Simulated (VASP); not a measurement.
All values below come from PBE GGA, VASP's PBE PAW potentials (set 64) (plane waves; VASP 6.6.1).

VASP ran on this input.

KPOINTS:
```
Automatic mesh
0
Gamma
10 10 10
0 0 0
```

INCAR:
```
SYSTEM = HgS
PREC = Accurate
ENCUT = 480
EDIFF = 1E-7
NELM = 100
ALGO = Normal
LREAL = .FALSE.
LASPH = .TRUE.
ISMEAR = 1
SIGMA = 0.1
GGA = PE
LMAXMIX = 6
LWAVE = .FALSE.
LCHARG = .FALSE.
ISIF = 3
IBRION = 2
NSW = 40
EDIFFG = -0.01
PSTRESS = 50
```

POSCAR:
```
HgS
1
    0.0000000000     2.9198563840     2.9198563840
    2.9198563840     0.0000000000     2.9198563840
    2.9198563840     2.9198563840    -0.0000000000
Hg S
1 1
Direct
  0.0000000000   0.0000000000   0.0000000000
  0.2500000000   0.2500000000   0.2500000000
```

POTCAR, in this order: Hg S (PBE.64 set). Program: vasp_std.

Output

**OSZICAR**
```
       N       E                     dE             d eps       ncg     rms          rms(c)
DAV:   1     0.113020275044E+03    0.11302E+03   -0.86861E+03  1238   0.119E+03
DAV:   2     0.814046925461E-02   -0.11301E+03   -0.10710E+03  1382   0.283E+02
DAV:   3    -0.490551923781E+01   -0.49137E+01   -0.48917E+01  1507   0.604E+01
DAV:   4    -0.494397038585E+01   -0.38451E-01   -0.38444E-01  1332   0.562E+00
DAV:   5    -0.494453547713E+01   -0.56509E-03   -0.56509E-03  1507   0.679E-01    0.112E+01
DAV:   6    -0.450309371171E+01    0.44144E+00   -0.92638E-01  1820   0.151E+01    0.843E+00
DAV:   7    -0.449514460966E+01    0.79491E-02   -0.20037E-01  1237   0.373E+00    0.369E+00
DAV:   8    -0.449308709598E+01    0.20575E-02   -0.23900E-02  1322   0.232E+00    0.319E-01
DAV:   9    -0.449272096523E+01    0.36613E-03   -0.36044E-03  1402   0.105E+00    0.116E-01
DAV:  10    -0.449272047238E+01    0.49284E-06   -0.29856E-04  1312   0.253E-01    0.653E-02
DAV:  11    -0.449272588430E+01   -0.54119E-05   -0.29236E-05  1402   0.457E-02    0.677E-02
DAV:  12    -0.449272883688E+01   -0.29526E-05   -0.11982E-05  1257   0.305E-02    0.465E-02
DAV:  13    -0.449274938720E+01   -0.20550E-04   -0.32049E-05  1242   0.588E-02    0.891E-02
DAV:  14    -0.449274655795E+01    0.28292E-05   -0.23644E-06  1392   0.121E-02    0.548E-02
DAV:  15    -0.449274433001E+01    0.22279E-05   -0.33540E-06  1257   0.116E-02    0.980E-03
DAV:  16    -0.449274412026E+01    0.20976E-06   -0.14740E-06  1397   0.791E-03    0.213E-02
DAV:  17    -0.449274405862E+01    0.61644E-07   -0.10777E-07   831   0.329E-03
   1 F= -.29390200E+01 E0= -.29390881E+01  d E =-.293902E+01
```

### OUTCAR
```
------------------------ aborting loop because EDIFF is reached ----------------------------------------
  FORCE on cell =-STRESS in cart. coord.  units (eV):
  Direction    XX          YY          ZZ          XY          YZ          ZX
  --------------------------------------------------------------------------------------
  Total        1.5690412      1.5690412      1.5690412      0.0000000      0.0000000      0.0000000
  in kB       50.4929171     50.4929171     50.4929171      0.0000000      0.0000000      0.0000000
  external PRESSURE =       0.4929171 kB  Pullay stress =      50.0000000 kB
  volume of cell :       49.79
      direct lattice vectors                 reciprocal lattice vectors
     0.000000000  2.919856384  2.919856384    -0.171241299  0.171241299  0.171241299
     2.919856384  0.000000000  2.919856384     0.171241299 -0.171241299  0.171241299
     2.919856384  2.919856384  0.000000000     0.171241299  0.171241299 -0.171241299
  FREE ENERGIE OF THE ION-ELECTRON SYSTEM (eV)
  ---------------------------------------------------
  free  energy   TOTEN  =        -4.4927440586 eV

  energy  without entropy=       -4.4929483799  energy(sigma->0) =       -4.49281217
  enthalpy is  TOTEN    =        -2.9390200025 eV   P V=        1.5537240561

 reached required accuracy - stopping structural energy minimisation
```
(Selected blocks of OUTCAR.)

The compound is HgS in the zinc blende structure, metacinnabar; cinnabar is the stable form. It was relaxed first under an external pressure of 5 GPa.
